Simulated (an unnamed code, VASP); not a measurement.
## Cross-check of ZrTeSe between VASP and the unnamed code

Wanted: the spread between two codes on one cell, functional and k mesh. The cell is taken from a series of runs on this material, whose earlier steps may have relaxed, scaled, displaced or heated it; both programs get it as it stands.

Method: plane waves, with VASP 6.6.1 beside it; PBE, in the unnamed code.

**1. The structure**

The cell holds 3 atoms: 1 Zr, 1 Se and 1 Te. Its edges and angles: a = 3.850 Å, b = 3.879 Å, c = 30.000 Å, α = 90.0°, β = 90.0°, γ = 119.8°. Vacuum lies along c.

Structure file:

```cif
data_structure
_symmetry_space_group_name_H-M 'P 1'
_symmetry_Int_Tables_number 1
_cell_length_a 3.8501
_cell_length_b 3.8793
_cell_length_c 30.0000
_cell_angle_alpha 90.000
_cell_angle_beta 90.000
_cell_angle_gamma 119.751
_cell_volume 389.01
loop_
_atom_site_label
_atom_site_type_symbol
_atom_site_fract_x
_atom_site_fract_y
_atom_site_fract_z
_atom_site_occupancy
Zr1 Zr 0.00021 0.00042 0.33672 1
Se2 Se 0.33233 0.66465 0.38641 1
Te3 Te 0.66746 0.33493 0.27354 1
```

**2. The unnamed code: zone-centre phonons, PBE, pair 1**

The unnamed code runs on its PAW soft_1 files.

Second derivatives magnify differences that forces hide, and they need a tight electronic threshold.

input.yaml

```yaml
crystal:
  lattice:
    - [3.8500928296, 0.0, 0.0]
    - [-1.9250464148, 3.3679577751, 0.0]
    - [0.0, 0.0, 30.0]
  atoms:
    - { symbol: Zr, position: [0.0002086042, 0.0004172085, 0.3367183476] }
    - { symbol: Se, position: [0.3323266306, 0.6646532611, 0.386410382] }
    - { symbol: Te, position: [0.6674647652, 0.3349295304, 0.2735379371] }
  periodic: [true, true, false]
kpoints:
  mp_grid: { grid: [12, 12, 1] }
hamiltonian:
  xc: pbe
  pseudopotentials: { kind: paw, paw: { folder: soft_1 } }
scf:
  occupations: { method: methfessel_paxton, width: 0.2 }
output:
  eigenvalues: true
phonons:
  method: dfpt
```

On the command line:

```sh
$ dft run input.yaml --threads 4 --pin off --max-ram 16384MiB --backend cpu --events-out ev --progress --plain --runs-dir out
```

Numbers of over 12 decimals in the logs are rounded to 6 here.

The program printed:

```text
zone centre: on kpoints.mp_grid the ground state, and the responses unless they are solved on pairs of k-points, stand on 43 of the mesh's 144 k-points, reduced under 2 symmetry operations, with k and −k counted as one. Each operation leaves every solved displacement unchanged or reverses it
Engine: dft, aarch64-unknown-linux-gnu
Pseudopotentials: kind: paw
Pseudopotential: Zr, paw, valence charge 12, recommended cutoff 420 eV (normal), soft_1/Zr.paw
Pseudopotential: Se, paw, valence charge 16, recommended cutoff 420 eV (normal), soft_1/Se.paw
Pseudopotential: Te, paw, valence charge 16, recommended cutoff 420 eV (normal), soft_1/Te.paw
Functional definition: PBE
  parameter kappa = 0.804
  parameter beta = 0.066725
  exchange = pbe_x(kappa = kappa, mu = beta*pi^2/3)
  correlation = pbe_c(beta = beta)
Crystal: 3 atoms, lattice volume = 389.009 Å³
Basis set: ecut = 420 eV, 7673 PW (Γ), exchange–correlation on 54×54×432 points (8 copies of the dense FFT grid, shifted against one another)
Bands: 27, of which v1, the nominal top of the filled ones, is band 22 counted from 1 (21 counted from 0)
Symmetry: 2 space group operations
k-points: 43 of 144 (time reversal used)
Non-local potential: Zr, projectors of the file, l = 0: 3, l = 1: 2, l = 2: 2, l = 3: 1
Non-local potential: Se, projectors of the file, l = 0: 2, l = 1: 2, l = 2: 3, l = 3: 1
Non-local potential: Te, projectors of the file, l = 0: 2, l = 1: 2, l = 2: 2, l = 3: 1
PAW form: soft (Blöchl's): semilocal exchange-correlation on the pseudo side does not see the compensation charge
PAW one-centre angular grid: Zr, 590 points (default); XC on 64 Gauss nodes
PAW one-centre angular grid: Se, 590 points (default); XC on 64 Gauss nodes
PAW one-centre angular grid: Te, 590 points (default); XC on 64 Gauss nodes
Initial density: superposition of atomic densities (neutral atoms: chi_scale 0, normalization atom)
Initial wavefunctions: pseudopotential atomic-orbital guess
Functional: x = pbe(κ = 0.804, μ = 0.219515), c = pbe(β = 0.066725)
iter 1 solved again at ethr=3.04e-3 eV; its pass at ethr=3.10e-3 eV (dr2=1.34e0 eV) is discarded
SCF iter   1: F=—  HF=-16636.705917 eV  |F-HF|=—  |Δ(HF+E_count)|=         —  Δρ=1.45e-2  dr2=1.35e0  ethr=3.04e-3  ⟨swp⟩=1.1  Hψ=9372  notcnv=0
preconditioner: auto → LDOS  [insulator: Δε(μ)=0.231 eV  Ē_g=7.634 eV  σ=0.200 eV  W_gap=0.64  n_scr=36 (ndim 8)  ℏωp=7.5 eV  f_vac=0.750  D(μ)=0.47/eV (n_scr^D=4)  ε∞_Penn≈2.0  β→1.0]
SCF iter   2: F=—  HF=-16636.888090 eV  |F-HF|=—  |Δ(HF+E_count)|=   1.82e-1  S|Δr|=    0.00e0  Δρ=1.21e-2  dr2=2.34e0  ethr=3.04e-3  ⟨swp⟩=6.3  Hψ=3267  notcnv=0  defer=2
SCF iter   3: F=—  HF=-16636.388485 eV  |F-HF|=—  |Δ(HF+E_count)|=   5.00e-1  S|Δr|=    0.00e0  Δρ=3.03e-3  dr2=3.18e-1  ethr=3.04e-3  ⟨swp⟩=4.2  Hψ=3037  notcnv=0  defer=4
SCF iter   4: F=—  HF=-16636.367501 eV  |F-HF|=—  |Δ(HF+E_count)|=   2.10e-2  S|Δr|=    0.00e0  Δρ=1.34e-3  dr2=1.08e-2  ethr=7.24e-4  ⟨swp⟩=2.4  Hψ=1732  notcnv=0  defer=4
SCF iter   5: F=—  HF=-16636.366330 eV  |F-HF|=—  |Δ(HF+E_count)|=   1.17e-3  S|Δr|=    0.00e0  Δρ=3.97e-4  dr2=6.44e-4  ethr=2.46e-5  ⟨swp⟩=3.6  Hψ=2594  notcnv=0  defer=4
SCF iter   6: F=—  HF=-16636.366344 eV  |F-HF|=—  |Δ(HF+E_count)|=   1.38e-5  S|Δr|=    0.00e0  Δρ=1.14e-4  dr2=9.29e-5  ethr=1.46e-6  ⟨swp⟩=3.7  Hψ=2481  notcnv=0  defer=4
SCF iter   7: F=—  HF=-16636.366355 eV  |F-HF|=—  |Δ(HF+E_count)|=   1.14e-5  S|Δr|=    0.00e0  Δρ=2.18e-5  dr2=2.25e-6  ethr=2.11e-7  ⟨swp⟩=2.9  Hψ=1658  notcnv=0  defer=4
SCF iter   8: F=—  HF=-16636.366432 eV  |F-HF|=—  |Δ(HF+E_count)|=   7.70e-5  S|Δr|=    0.00e0  Δρ=7.27e-6  dr2=2.35e-7  ethr=5.11e-9  ⟨swp⟩=4.0  Hψ=2592  notcnv=0  defer=4
SCF iter   9: F=—  HF=-16636.366433 eV  |F-HF|=—  |Δ(HF+E_count)|=   5.80e-7  S|Δr|=    0.00e0  Δρ=2.66e-6  dr2=4.67e-8  ethr=5.35e-10  ⟨swp⟩=2.7  Hψ=2095  notcnv=0  defer=4
SCF iter  10: F=—  HF=-16636.366433 eV  |F-HF|=—  |Δ(HF+E_count)|=   8.83e-8  S|Δr|=    0.00e0  Δρ=6.89e-7  dr2=2.27e-9  ethr=1.06e-10  ⟨swp⟩=3.9  Hψ=2624  notcnv=0  defer=4
SCF iter  11: F=—  HF=-16636.366433 eV  |F-HF|=—  |Δ(HF+E_count)|=   1.66e-8  S|Δr|=    0.00e0  Δρ=2.00e-7  dr2=1.97e-10  ethr=5.16e-12  ⟨swp⟩=3.6  Hψ=2571  notcnv=0  defer=4
SCF iter  12: F=-16636.366433 eV  HF=-16636.366433 eV  |F-HF|=4.33e-10  |Δ(HF+E_count)|=   2.88e-9  S|Δr|=    0.00e0  Δρ=3.63e-8  dr2=5.21e-12  ethr=1.00e-12  ⟨swp⟩=14.5  Hψ=9687  notcnv=0
SCF 1 converged in 12 iterations: F = -16636.366433 eV  dr2 = 5.21e-12
  greatest PAW one-centre occupation: 1.000 electrons in one spin orbital (limit 2), on the Se atom at site 1 (counted from 0), in its partial waves of l = 2
DFPT response loops at Γ: preconditioner auto → none (partly filled bands, converged f_vac=0.758); β = 0.50; Broyden in place of MSR1
SCF converged after 12 iterations
Stability not checked: this state was not tested for a lower state beside it, because cold or Methfessel-Paxton smearing, or corrected tetrahedra, fill the levels in a way that the test cannot read (fill_not_monotonic; see scf.lower_state_search)
Free energy (F): -16636.366433 eV
Harris-Foulkes:  -16636.366433 eV  (|F-HF|=4.33e-10)
Internal energy: -16636.366111 eV  (E = F + TS)
E sigma→0 (E₀):  -16636.366352 eV
Entropy (-TS):   -0.000322 eV (-0.107 meV/atom)
Fermi energy:    -4.902069 eV
--- Per-component energies (eV) ---
  E_band       = -1397.927096
  E_kinetic    = 597.842279
  E_local      = -82557.183511  (includes V_loc(G=0)·N_el)
  E_nonlocal   = -214.564377
  E_hartree    = 40915.409279
  E_xc         = -362.188203
  E_vxc        = -374.914796  (∫ρ·V_xc dr)
  E_paw        = -9765.888225  (= ΣΔE_a)
  E_vpaw       = -679.924991  (= ΣTr[D̂ρ^β])
  E_aug_tail   = -0.000316  (compensation charges beyond the density's cutoff)
  E_ewald      = 34750.206963
  E_smearing   = -0.000322  (= −TS)
  E_closure    = -0.000000  (closes the sum)
  Σ components = -16636.366433   (vs F -16636.366433, Δ=0.00e0)
--- Band table (eV; the first three rows and the last of 43) ---
  k-point 0: bands = [... 18 lower, -7.6298, -6.5417, -4.6790, -4.6135, -4.2621, -4.1975, -3.7671, -1.1237, ... 1 higher]
  k-point 1: bands = [... 18 lower, -7.6079, -6.3728, -5.3935, -4.9778, -4.1568, -3.8196, -3.5329, -1.4817, ... 1 higher]
  k-point 2: bands = [... 18 lower, -7.5609, -6.5581, -6.0676, -5.3985, -4.2974, -3.3795, -3.2438, -1.9059, ... 1 higher]
  k-point 42: bands = [... 18 lower, -7.9962, -7.5674, -7.2778, -6.6921, -3.8293, -3.3459, -2.6073, -1.7938, ... 1 higher]
--- Phonons (Γ-DFPT): 9 representative perturbations + reference, on 43 of 144 k-points (Σ response iterations 42) ---
  k mesh reduced under 2 symmetry operations, with k and −k counted as one. Each operation leaves every solved displacement unchanged or reverses it
  ASR residual: 1.013e-4 → 0.000e0 eV/Å²; symmetrization residual: 9.273e-5 eV/Å²
  ASR residual per site (eV/Å²): 1.01e-4 1.82e-5 8.36e-5
  Γ frequencies (cm⁻¹): 0.00 0.00 0.00 92.42 93.41 142.86 143.90 153.60 238.92
  non-analytic LO–TO correction: not included (Born effective charges unavailable; polar crystals: no LO–TO splitting at Γ)
```

Run time: 2.3 min. Hardware: 4 threads of Arm Neoverse V2, shared host; peak memory 1.9 GiB.

Reading the cycles: dr2 is the Hartree energy of the density residual (eV), the measure of convergence; HF is the Harris–Foulkes estimate of the energy, which meets the free energy F at convergence.

(Part 1 of 3 ends here.)

[Lines on the potential files, build, host, timing and source positions are cut from VASP's logs without a mark.]

[Logs are printed without paths, hosts, clocks, repeated set-up lines and the standing remarks that a program may print on its own settings, such as how far it seeks lower states.]

[Hosts, paths, dates, database ids (printed as entryN), source tags and the programs' standing remarks are cut or masked in the printed files.]

[VASP runs that did not converge can be left out without a line of their own.]
